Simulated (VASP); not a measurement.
All values below come from PBE GGA, VASP's PBE PAW potentials (set 64) (plane waves; VASP).

VASP input:

**INCAR**
```
! general
SYSTEM = Mg
PREC   = Accurate
ENCUT  = 480   ! plane-wave cut-off (eV)
LREAL  = .False.   ! projection in real space or not
LASPH  = .True.   ! aspherical one-centre terms

! electronic loop
EDIFF  = 1E-7
NELM   = 100
ALGO   = Normal   ! blocked Davidson

! smearing
ISMEAR = 1   ! Methfessel-Paxton
SIGMA  = 0.1

! functional
GGA    = PE

! ions
ISIF   = 2   ! forces and stress, cell fixed

! output
LWAVE  = .False.
LCHARG = .False.
```

POSCAR:
```
Mg
1
    1.6052003593    -2.7802890326    -0.0000000000
    1.6052003593     2.7802890326     0.0000000000
    0.0000000000    -0.0000000000     5.1135469848
Mg
2
Direct
  0.3333330000   0.6666670000   0.2500000000
  0.6756588709   0.3243411291   0.7500000000
```

File KPOINTS:
```
Automatic mesh
0
Gamma
12 12 8
0 0 0
```

POTCAR, in this order: Mg (PBE.64 set). Program: vasp_std.

Output of the run:

OUTCAR:
```
 ion  position               nearest neighbor table
   1  0.333  0.667  0.250-   2 3.14   2 3.14   2 3.14   2 3.14   2 3.19   2 3.19
   2  0.676  0.324  0.750-   1 3.14   1 3.14   1 3.14   1 3.14   1 3.19   1 3.19
  LATTYP: Found a hexagonal cell.
 ALAT       =     3.2104011117
 C/A-ratio  =     1.5928062590
 Subroutine PRICEL returns:
 Original cell was already a primitive cell.
 Subroutine GETGRP returns: Found  8 space group operations
The static configuration has the point symmetry C_1h.
 The point group associated with its full space group is D_2h.
The dynamic configuration has the point symmetry C_1h.
 Subroutine INISYM returns: Found  8 space group operations
 Subroutine IBZKPT returns following result:
 Found    215 irreducible k-points:

 Following reciprocal coordinates:
            Coordinates               Weight
  0.000000  0.000000  0.000000      1.000000
  0.083333  0.000000  0.000000      4.000000
 -0.083333  0.083333  0.000000      2.000000
  0.166667  0.000000  0.000000      4.000000
 -0.166667  0.166667  0.000000      2.000000
  0.250000  0.000000  0.000000      4.000000
 -0.250000  0.250000  0.000000      2.000000
  0.333333  0.000000  0.000000      4.000000
 -0.333333  0.333333  0.000000      2.000000
  0.416667  0.000000  0.000000      4.000000
 -0.416667  0.416667  0.000000      2.000000
  0.500000  0.000000  0.000000      2.000000
  0.500000  0.500000  0.000000      1.000000
  0.083333  0.083333  0.000000      2.000000
 -0.083333  0.166667  0.000000      4.000000
  0.166667  0.083333  0.000000      4.000000
 -0.083333  0.250000  0.000000      4.000000
 -0.250000  0.166667  0.000000      4.000000
  0.250000  0.083333  0.000000      4.000000
 -0.083333  0.333333  0.000000      4.000000
 -0.333333  0.250000  0.000000      4.000000
  0.333333  0.083333  0.000000      4.000000
 -0.083333  0.416667  0.000000      4.000000
 -0.416667  0.333333  0.000000      4.000000
  0.416667  0.083333  0.000000      4.000000
 -0.083333  0.500000  0.000000      4.000000
  0.500000  0.416667  0.000000      4.000000
  0.166667  0.166667  0.000000      2.000000
 -0.166667  0.333333  0.000000      4.000000
  0.250000  0.166667  0.000000      4.000000
 -0.166667  0.416667  0.000000      4.000000
 -0.416667  0.250000  0.000000      4.000000
  0.333333  0.166667  0.000000      4.000000
 -0.166667  0.500000  0.000000      4.000000
  0.500000  0.333333  0.000000      4.000000
  0.416667  0.166667  0.000000      4.000000
  0.416667  0.416667  0.000000      2.000000
  0.250000  0.250000  0.000000      2.000000
 -0.250000  0.500000  0.000000      4.000000
  0.333333  0.250000  0.000000      4.000000
   k-points           NKPTS =    215   k-points in BZ     NKDIM =    215   number of bands    NBANDS=      6
   number of dos      NEDOS =    301   number of ions     NIONS =      2
   total plane-waves  NPLWV =  23040
   dimension x,y,z NGX =    24 NGY =   24 NGZ =   40
   dimension x,y,z NGXF=    48 NGYF=   48 NGZF=   80
   ions per type =               2
   PREC   = accura    normal or accurate (medium, high low for compatibility)
   ISTART =      0    job   : 0-new  1-cont  2-samecut
   ICHARG =      2    charge: 1-file 2-atom 10-const
   ISPIN  =      1    spin polarized calculation?
   LNONCOLLINEAR =      F non collinear calculations
   LSORBIT =      F    spin-orbit coupling
   INIWAV =      1    electr: 0-lowe 1-rand  2-diag
   ENCUT  =  480.0 eV  35.28 Ry    5.94 a.u.   5.74  5.74  9.13*2*pi/ulx,y,z
   NELM   =    100;   NELMIN=  2; NELMDL= -5     # of ELM steps
   EDIFF  = 0.1E-06   stopping-criterion for ELM
   LREAL  =      F    real-space projection
...
```

**OSZICAR**
```
       N       E                     dE             d eps       ncg     rms          rms(c)
DAV:   1    -0.282792699592E+00   -0.28279E+00   -0.12104E+03  2580   0.437E+02
DAV:   2    -0.300316485248E+01   -0.27204E+01   -0.25621E+01  3456   0.271E+01
DAV:   3    -0.302391642034E+01   -0.20752E-01   -0.20721E-01  3594   0.307E+00
DAV:   4    -0.302398739330E+01   -0.70973E-04   -0.70972E-04  3504   0.143E-01
DAV:   5    -0.302398778307E+01   -0.38977E-06   -0.38992E-06  3552   0.787E-03    0.966E-01
DAV:   6    -0.301793769694E+01    0.60501E-02   -0.57931E-04  3048   0.281E-01    0.619E-01
DAV:   7    -0.301046084178E+01    0.74769E-02   -0.22685E-03  2772   0.486E-01    0.342E-02
DAV:   8    -0.301047350203E+01   -0.12660E-04   -0.12914E-05  4116   0.319E-02    0.774E-03
DAV:   9    -0.301047222007E+01    0.12820E-05   -0.12848E-06  3054   0.797E-03    0.636E-04
DAV:  10    -0.301047199293E+01    0.22714E-06   -0.46129E-09  2256   0.651E-04    0.128E-04
DAV:  11    -0.301047197442E+01    0.18510E-07   -0.55570E-10  1734   0.217E-04
   1 F= -.30104720E+01 E0= -.30105852E+01  d E =0.339636E-03
```

**OUTCAR**
```
------------------------ aborting loop because EDIFF is reached ----------------------------------------
  FORCE on cell =-STRESS in cart. coord.  units (eV):
  Direction    XX          YY          ZZ          XY          YZ          ZX
  --------------------------------------------------------------------------------------
  Total        0.0560052     -0.0373805      0.0224321      0.0000000      0.0000000      0.0000000
  in kB        1.9659267     -1.3121537      0.7874252      0.0000000      0.0000000      0.0000000
  external PRESSURE =       0.4803994 kB  Pullay stress =       0.0000000 kB
  volume of cell :       45.64
      direct lattice vectors                 reciprocal lattice vectors
     1.605200359 -2.780289033  0.000000000     0.311487595 -0.179837418  0.000000000
     1.605200359  2.780289033  0.000000000     0.311487595  0.179837418  0.000000000
     0.000000000  0.000000000  5.113546985     0.000000000  0.000000000  0.195558974
 POSITION                                       TOTAL-FORCE (eV/Angst)
 -----------------------------------------------------------------------------------
      1.60520      0.92676      1.27839         0.000000     -0.036264      0.000000
      1.60520     -0.97676      3.83516         0.000000      0.036264      0.000000
 -----------------------------------------------------------------------------------
    total drift:                               -0.000000     -0.000000     -0.000000
  FREE ENERGIE OF THE ION-ELECTRON SYSTEM (eV)
  ---------------------------------------------------
  free  energy   TOTEN  =        -3.0104719744 eV

  energy  without entropy=       -3.0108116107  energy(sigma->0) =       -3.01058519
```
(Selected blocks of OUTCAR.)

The compound is Mg in the hcp structure. This cell was strained or had an atom moved on purpose.
